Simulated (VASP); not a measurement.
VASP runs on In (space group I4/mmm) share one base input (PBE GGA, plane waves, VASP's PBE PAW potentials (set 64)) and change the settings named in each case.

File KPOINTS:
```
Automatic mesh
0
Gamma
19 19 19
0 0 0
```

### INCAR
```
SYSTEM  =  In
PREC  =  Accurate; ENCUT  =  300; LREAL  =  F
LASPH  =  T
EDIFF  =  1E-6; NELM  =  100; ALGO  =  Normal
LMAXMIX  =  4
ISMEAR  =  -1; SIGMA  =  0.1
GGA  =  PE
ISIF  =  2
LWAVE  =  F; LCHARG  =  F
```

POSCAR:
```
In
3.3441620
 -0.4800272834   0.4800272834   0.7342667610
  0.4800272834  -0.4800272834   0.7342667610
  0.4800272834   0.4800272834  -0.7342667610
In
1
direct
  0.0000000000   0.0000000000   0.0000000000
```

POTCAR, in this order: In_d (PBE.64 set). Program: vasp_std.

```json
[
 {"change": "base run", "E(σ→0) (eV/atom)": "-2.5367", "pressure (GPa)": "3.11", "−TS (eV)": "-0.0143"},
 {"change": "GGA = PS", "E(σ→0) (eV/atom)": "-2.9835", "pressure (GPa)": "(withheld)", "−TS (eV)": "-0.0143"},
 {"change": "GGA_COMPAT = .FALSE., LNONCOLLINEAR = .TRUE., LSORBIT = .TRUE., MAGMOM = 0.0 0.0 0.0, program vasp_ncl", "E(σ→0) (eV/atom)": "-2.5717", "pressure (GPa)": "(withheld)", "−TS (eV)": "(withheld)"},
 {"change": "KPOINTS 7×7×7 Γ-centred mesh", "E(σ→0) (eV/atom)": "-2.5309", "pressure (GPa)": "2.65", "−TS (eV)": "-0.0164"}
]
```

Complete the blanks.

- GGA = PS, pressure (GPa): -0.05
- GGA_COMPAT = .FALSE., LNONCOLLINEAR = .TRUE., LSORBIT = .TRUE., MAGMOM = 0.0 0.0 0.0, program vasp_ncl, pressure (GPa): 3.06
- GGA_COMPAT = .FALSE., LNONCOLLINEAR = .TRUE., LSORBIT = .TRUE., MAGMOM = 0.0 0.0 0.0, program vasp_ncl, −TS (eV): -0.0141

Energies of different potentials or functionals have different zeros.  Unless said otherwise, spin-orbit coupling is left out, though it shifts the bands of the heavy elements here. At 300 eV the pressure can carry a Pulay error.

Left out are runs that ran out of time, are held back, or changed the cell or the kind of run, fixed moments of cells without a moment, rows past the twelfth, gaps on odd meshes, pressures of charged cells and columns that move by less than the noise.

The structure comes from a computed database's In entry; how it stands against other phases isn't given here. The cell was not relaxed at this level, its lattice was scaled by up to 2.5 %.
